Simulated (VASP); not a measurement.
Level of theory: RPBE GGA, VASP's PBE PAW potentials (set 64) (plane waves; VASP 6.6.1).

The input files of a VASP run:

**POSCAR**
```
HgSe
6.3615980
  0.0000000000   0.4999999782   0.4999999782
  0.4999999782   0.0000000000   0.4999999782
  0.4999999782   0.4999999782   0.0000000000
Hg Se
1 1
Cartesian
  0.0000000000   0.0000000000   0.0000000000
  0.2499999891   0.2499999891   0.2499999891
```

**INCAR**
```
LCHARG=.FALSE.
GGA=RP
ALGO=Normal   # blocked Davidson
NELM=100
LWAVE=.FALSE.
SIGMA=0.05   # width (eV)
LMAXMIX=6   # l cut-off of mixed one-centre charges
LORBIT=11   # lm-projected
ENCUT=520   # plane-wave cut-off (eV)
LASPH=.TRUE.   # aspherical one-centre terms
ISMEAR=0
EDIFF=1E-7
ICHARG=11   # fixed density
PREC=Accurate
LREAL=.FALSE.   # projection in real space or not
SYSTEM=HgSe
```

### KPOINTS
```
k-points along high-symmetry lines
15
Line-mode
Reciprocal
  0.000000   0.000000   0.000000 ! GAMMA
 -0.500000  -0.500000   0.000000 ! X

 -0.500000  -0.500000   0.000000 ! X
 -0.375000  -0.375000   0.250000 ! U

 -0.375000  -0.000000   0.375000 ! K
  0.000000   0.000000   0.000000 ! GAMMA

  0.000000   0.000000   0.000000 ! GAMMA
  0.000000   0.000000   0.500000 ! L

  0.000000   0.000000   0.500000 ! L
 -0.500000  -0.250000   0.250000 ! W

 -0.500000  -0.250000   0.250000 ! W
 -0.500000  -0.500000   0.000000 ! X
```

POTCAR, in this order: Hg Se (PBE.64 set). Program: vasp_std. Read from the step before: CHGCAR.

The resulting files:

### OSZICAR
```
       N       E                     dE             d eps       ncg     rms          rms(c)
DAV:   1     0.113630913546E+03    0.11363E+03   -0.85097E+03  2340   0.121E+03
DAV:   2     0.207192576400E+01   -0.11156E+03   -0.10593E+03  2710   0.280E+02
DAV:   3    -0.270050183213E+01   -0.47724E+01   -0.47371E+01  2710   0.584E+01
DAV:   4    -0.273075695323E+01   -0.30255E-01   -0.30239E-01  2620   0.468E+00
DAV:   5    -0.273095222155E+01   -0.19527E-03   -0.19527E-03  2725   0.356E-01
DAV:   6    -0.273095439853E+01   -0.21770E-05   -0.21770E-05  2680   0.342E-02
DAV:   7    -0.273095443280E+01   -0.34275E-07   -0.34283E-07  2715   0.375E-03
   1 F= -.27309544E+01 E0= -.27292291E+01  d E =-.345074E-02
```

**OUTCAR**
```
 val. band max:        0.6710237253   @ k =   0.0000   0.0000   0.0000

 cond. band min:       0.7516649593   @ k =   0.0000   0.0000   0.0357



 k-point     1 :       0.0000    0.0000    0.0000
  band No.  band energies     occupation
      1     -11.8897      2.00000
      2      -5.7886      2.00000
      3      -5.7886      2.00000
      4      -5.7886      2.00000
      5      -5.2604      2.00000
      6      -5.2604      2.00000
      7      -0.3090      2.00000
      8       0.6710      1.50720
      9       0.6710      1.50720
     10       0.6710      1.50720
     11       6.3692      0.00000
     12       6.3692      0.00000
     13       6.3692      0.00000

 k-point     2 :      -0.0357   -0.0357    0.0000
  band No.  band energies     occupation
      1     -11.8843      2.00000
      2      -5.7875      2.00000
      3      -5.7849      2.00000
      4      -5.7849      2.00000
      5      -5.2617      2.00000
      6      -5.2594      2.00000
      7      -0.4322      2.00000
      8       0.6438      1.85475
      9       0.6438      1.85475
     10       0.8005      0.00293
     11       6.2844      0.00000
     12       6.4059      0.00000
     13       6.4059      0.00000

 k-point     3 :      -0.0714   -0.0714    0.0000
  band No.  band energies     occupation
      1     -11.8684      2.00000
      2      -5.7837      2.00000
      3      -5.7739      2.00000
      4      -5.7739      2.00000
      5      -5.2657      2.00000
      6      -5.2566      2.00000
      7      -0.6994      2.00000
      8       0.5648      1.99978
      9       0.5648      1.99978
     10       1.0849      0.00000
     11       6.0678      0.00000
     12       6.5135      0.00000
     13       6.5135      0.00000

 k-point     4 :      -0.1071   -0.1071    0.0000
  band No.  band energies     occupation
      1     -11.8426      2.00000
      2      -5.7766      2.00000
      3      -5.7557      2.00000
      4      -5.7557      2.00000
...
```

The density is held fixed in this step, so its total energy and stress have no physical meaning. Unless said otherwise, spin-orbit coupling is left out, though it shifts the bands of the heavy elements here.

The compound is HgSe in the zinc blende structure. It was relaxed first, which changed the volume by +15 %.
